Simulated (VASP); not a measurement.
Runs of VASP 6.6.1 on GaB4. All rows change the cell; the cell of one of them follows. Symmetry: P-43m, No. 215, cubic system. The conventional cell has a = 3.509 Å, b = 3.509 Å, c = 3.509 Å, α = 90.00°, β = 90.00°, γ = 90.00°. Around Ga (site symmetry -43m) lie 4 B at 2.05 Å. B (site symmetry 3m) has 3 B at 1.61 Å as nearest neighbours. The cell was built by a generator and needn't be a form met in nature.

| task | cell | k mesh | cutoff (eV) | gap on the mesh (eV) | pressure (GPa) | relaxed volume (Å³/atom) | largest force (eV/Å) |
| --- | --- | --- | --- | --- | --- | --- | --- |
| single point | random cell by space group and Wyckoff sites (P-43m, No. 215) | 6 × 6 × 6 | 520 | none | 36.4 | - | 2.54 |
| single point | random cell by space group and Wyckoff sites (P-43m, No. 215) | 10 × 10 × 10 | 520 | none | 0.0 | - | 0.02 |
| relaxation of cell and atoms | relaxed from: random cell by space group and Wyckoff sites (P-43m, No. 215) | 10 × 10 × 10 | 600 | none | 0.0 | (a) | - |
| relaxation of cell and atoms | relaxed from: random cell by space group and Wyckoff sites (P-43m, No. 215) | 6 × 6 × 6 | 600 | none | 0.0 | 10.38 | - |

Alike in all rows: level PBE; potentials or basis VASP PAW PBE potentials, release 64 (Ga_d, B); no spin polarisation; smearing gaussian 0.1 eV.

Estimate the missing entries.

(a) 10.36.

Caveats: the pressure on the cell as given is tens of GPa (some runs); forces of over 1 eV/Å show positions far from the minimum, so gaps and moduli don't describe the material at rest (some runs); the volume moved by over 15 % at a fixed basis, so the end points are rough (some runs).

A k mesh can miss the band edges, and the runs leave out spin-orbit coupling on Ga.

A gap of «none» marks a metal or a gap under the smearing width.

Wall-clock times with 5 atoms in the input: PBE single point (2 runs), 10 to 34 s each; PBE cell relaxation (2 runs), 39 to 51 s each. They ran on one MPI rank of AMD EPYC 9R45 (Zen 5). Launch command: `mpirun -np 1 vasp_std > vasp.out`. The times give a sense of scale, and aren't a controlled comparison. The hosts were shared with other jobs.
